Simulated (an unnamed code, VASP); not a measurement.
# TiTe2 in two plane-wave programs, part 3 of 3

Wanted: the spread between two codes on one cell, functional and k mesh. The cell is taken from a series of runs on this material, whose earlier steps may have relaxed, scaled, displaced or heated it; both programs get it as it stands.

VASP 6.6.1 and the unnamed code.

So far: Set-up; the unnamed code: zone-centre phonons, PBE, pair 1; VASP: zone-centre phonons, PBE, pair 1; Side by side.

## (5) VASP: zone-centre phonons, PBE, pair 2

Level of this step: PBE, no spin polarisation; plane waves and PAW (Ti_sv, Te) (VASP).

Second derivatives magnify differences that forces hide, and they need a tight electronic threshold.

File INCAR:

```
SYSTEM = TiTe2
PREC = Accurate
ENCUT = 500
EDIFF = 1E-08
NELM = 120
ISMEAR = 1
SIGMA = 0.2
LREAL = .FALSE.
ALGO = Normal
GGA = PE
NBANDS = 18
LASPH = .TRUE.
LORBIT = 11
LWAVE = .FALSE.
LCHARG = .FALSE.
ISIF = 2
IBRION = 8
GGA_COMPAT = .FALSE.
NELMDL = -8
KPAR = 2
```

File POSCAR:

```
TiTe2
1.0
    3.9416872995      0.0000000000      0.0000000000
   -1.9708436497      3.4136013351      0.0000000000
    0.0000000000      0.0000000000     30.4240000000
Ti Te
1 2
Direct
    0.0000000000      0.0000000000      0.3286878780
    0.3333333333      0.6666666667      0.3831724294
    0.6666666667      0.3333333333      0.2742033266
```

File KPOINTS:

```
Automatic mesh
0
Gamma
12 12 1
0 0 0
```

Potentials, in the order of the species: Ti_sv and Te (PBE family, release 64).

Run with:

```
$ mpirun -np 2 vasp_std
```

Numbers of over 12 decimals in the logs are rounded to 6 here.

Output:

```text
[... set-up lines as in an earlier step ...]
 entering main loop
       N       E                     dE             d eps       ncg     rms          rms(c)
DAV:   1     0.144338435993E+03    0.14434E+03   -0.97020E+03   836   0.920E+02
DAV:   2     0.975197510782E+00   -0.14336E+03   -0.14111E+03   914   0.212E+02
DAV:   3    -0.177865443231E+02   -0.18762E+02   -0.18695E+02  1276   0.701E+01
DAV:   4    -0.188214271809E+02   -0.10349E+01   -0.10308E+01   948   0.163E+01
[...]
DAV:  31    -0.160888428333E+02   -0.80337E-07    0.22515E-10   580   0.114E-04    0.127E-04
DAV:  32    -0.160888428594E+02   -0.26041E-07    0.30389E-10   490   0.173E-04    0.430E-05
DAV:  33    -0.160888428642E+02   -0.48599E-08    0.10341E-09   436   0.562E-05
   1 F= -.16088843E+02 E0= -.16090209E+02  d E =0.409767E-02
 Linear response reoptimize wavefunctions to high precision
DAV:   1    -0.160888428659E+02   -0.17048E-08    0.10820E-09   512   0.282E-05
DAV:   2    -0.160888428659E+02    0.18190E-10    0.11166E-09   424   0.110E-05
[...]
RMM:  14    -0.435231350137E-01   -0.18000E-07    0.12083E-07  7178   0.116E-04    0.865E-06
RMM:  15    -0.435231496257E-01   -0.14612E-07   -0.19019E-07  7126   0.758E-05    0.266E-06
RMM:  16    -0.435231465371E-01    0.30885E-08   -0.13384E-08  7096   0.549E-05    0.183E-06
 first order change of Fermi-energy   0.37900E-03
 force on displaced ion       2 direction 1 :  -2.658  -0.000   0.001
 Linear response progress:
  Degree of freedom:   4/  4
       N       E                     dE             d eps       ncg     rms          rms(c)
RMM:   1    -0.783737062578E-01   -0.78374E-01    0.33188E-02  1619   0.112E+00
RMM:   2    -0.768556116015E-01    0.15181E-02   -0.46410E-03  1469   0.339E-01    0.103E-01
RMM:   3    -0.770556548005E-01   -0.20004E-03   -0.81259E-04  1323   0.201E-01    0.115E-01
RMM:   4    -0.769329397709E-01    0.12272E-03   -0.34529E-04  1306   0.150E-01    0.422E-02
[...]
RMM:  16    -0.769925668704E-01   -0.90228E-07   -0.25849E-07  1603   0.104E-04    0.349E-05
RMM:  17    -0.769926012671E-01   -0.34397E-07   -0.57803E-08  1602   0.842E-05    0.100E-05
RMM:  18    -0.769925996884E-01    0.15787E-08   -0.91251E-08  1710   0.548E-05    0.130E-05
 first order change of Fermi-energy   0.34061E-01
 force on displaced ion       2 direction 3 :   0.000  -0.000  -5.617
 Linear response finished
```

Parts of OUTCAR (step 5):

```text
  Total       -1.9467819     -1.9467819      0.0116956     -0.0000000      0.0000000     -0.0000000
  in kB       -7.6193268     -7.6193268      0.0457742     -0.0000000      0.0000000     -0.0000000
  external PRESSURE =      -5.0642931 kB  Pullay stress =       0.0000000 kB

 POSITION                                       TOTAL-FORCE (eV/Angst)
 -----------------------------------------------------------------------------------
      0.00000      0.00000     10.00000         0.000000      0.000000      0.000000
     -0.00000      2.27573     11.65764         0.000000      0.000000      0.007490
      1.97084      1.13787      8.34236        -0.000000      0.000000     -0.007490
 -----------------------------------------------------------------------------------
    total drift:                               -0.000000     -0.000000      0.000004

[... 1 part as in an earlier step ...]

[... 1 further part left out ...]
```

## (6) the unnamed code: zone-centre phonons, PBE, pair 2

The same cell, functional, mesh and smearing now go to the unnamed code, which takes its cutoff from its data sets.

The cell is taken from a series of runs on this material, whose earlier steps may have relaxed, scaled, displaced or heated it; both programs get it as it stands.

File input.yaml:

```yaml
crystal:
  lattice:
    - [3.9416872995, 0.0, 0.0]
    - [-1.9708436497, 3.4136013351, 0.0]
    - [0.0, 0.0, 30.424]
  atoms:
    - { symbol: Ti, position: [0.0, 0.0, 0.328687878] }
    - { symbol: Te, position: [0.3333333333, 0.6666666667, 0.3831724294] }
    - { symbol: Te, position: [0.6666666667, 0.3333333333, 0.2742033266] }
  periodic: [true, true, false]
kpoints:
  mp_grid: { grid: [12, 12, 1] }
hamiltonian:
  xc: pbe
  pseudopotentials: { kind: paw, paw: { folder: soft_1 } }
scf:
  occupations: { method: methfessel_paxton, width: 0.2 }
output:
  eigenvalues: true
phonons:
  method: dfpt
```

Run with:

```
$ dft run input.yaml --threads 8 --pin off --max-ram 16384MiB --backend cpu --events-out ev --progress --plain --runs-dir out
```

Output:

```text
[...]
Crystal: 3 atoms, lattice volume = 409.366 Å³
Basis set: ecut = 420 eV, 8117 PW (Γ), exchange–correlation on 54×54×432 points (8 copies of the dense FFT grid, shifted against one another)
Bands: 27, of which v1, the nominal top of the filled ones, is band 22 counted from 1 (21 counted from 0)
Symmetry: 12 space group operations
[...]
k-point 2: bands = [... 18 lower, -6.7756, -6.2751, -5.5828, -5.4189, -4.6938, -3.9351, -3.8984, -2.8778, ... 1 higher]
  k-point 42: bands = [... 18 lower, -7.6097, -7.1080, -7.0815, -6.4096, -4.3404, -4.0438, -3.9895, -3.0937, ... 1 higher]
[...]
ASR residual: 1.180e-4 → 0.000e0 eV/Å²; symmetrization residual: 8.615e-5 eV/Å²
[...]
ASR residual per site (eV/Å²): 1.18e-4 6.13e-5 5.47e-5
  Γ frequencies (cm⁻¹): 0.00 0.00 0.00 92.29 92.29 126.12 131.86 131.86 226.20
[...]
[key lines of the parts left out:]
SCF converged after 11 iterations
Free energy (F): -16461.753313 eV
Fermi energy:    -4.996663 eV
```

Wall time 22 s (8 threads of AMD EPYC 9B45 (Zen 5), shared host); peak memory 2.2 GiB.

## (7) Side by side

What differs besides the data sets and the points named for the pairs above, as far as they apply: the data sets hold 44 valence electrons in the unnamed code (on its PAW soft_1 files) and 24 in VASP. Total energies have different zeros and are not compared.

Compared:

| quantity | unnamed code | VASP | difference |
| --- | --- | --- | --- |
| optical mode 1 to 2 (cm⁻¹) | 92.3 | 92.5 | -0.28 % |
| optical mode 3 (cm⁻¹) | 126.1 | 125.9 | +0.15 % |
| optical mode 4 to 5 (cm⁻¹) | 131.9 | 133.6 | -1.27 % |
| optical mode 6 (cm⁻¹) | 226.2 | 226.1 | +0.03 % |

Modes are paired by rising frequency, not by their patterns, so a pair may set unlike modes beside each other; they are those without the splitting of longitudinal modes. Where the cell holds vacuum, a pressure given here is an average over it and none of the material.

## (8) Results

```json
{
  "r.m.s. difference of the optical zone-centre modes, each program's sorted by frequency (zone-centre phonons, PBE, pair 1)": "0.87 cm⁻¹",
  "difference in optical mode 4 to 5 (zone-centre phonons, PBE, pair 1)": "-1.1 %",
  "r.m.s. difference of the optical zone-centre modes, each program's sorted by frequency (zone-centre phonons, PBE, pair 2)": "0.99 cm⁻¹",
  "difference in optical mode 4 to 5 (zone-centre phonons, PBE, pair 2)": "-1.3 %"
}
```

What this shows: The r.m.s. difference of the optical zone-centre modes, each program's sorted by frequency is 0.87 cm⁻¹ (zone-centre phonons, PBE, pair 1). The data sets hold unlike numbers of valence electrons (44 in the unnamed code and 24 in VASP), so part of the differences may come from the potentials. Among the rows given in per cent, the largest difference of the zone-centre phonons, PBE, pair 1 pair is in optical mode 4 to 5, -1.1 %. Among the rows given in per cent, the largest difference of the zone-centre phonons, PBE, pair 2 pair is in optical mode 4 to 5, -1.3 %. How closely two codes agree says nothing of how well the functional describes the real material.

[Lines on the potential files, build, host, timing and source positions are cut from VASP's logs without a mark.]

[Logs are printed without paths, hosts, clocks, repeated set-up lines and the standing remarks that a program may print on its own settings, such as how far it seeks lower states.]

[Hosts, paths, dates, database ids (printed as entryN), source tags and the programs' standing remarks are cut or masked in the printed files.]

[VASP runs that did not converge can be left out without a line of their own.]
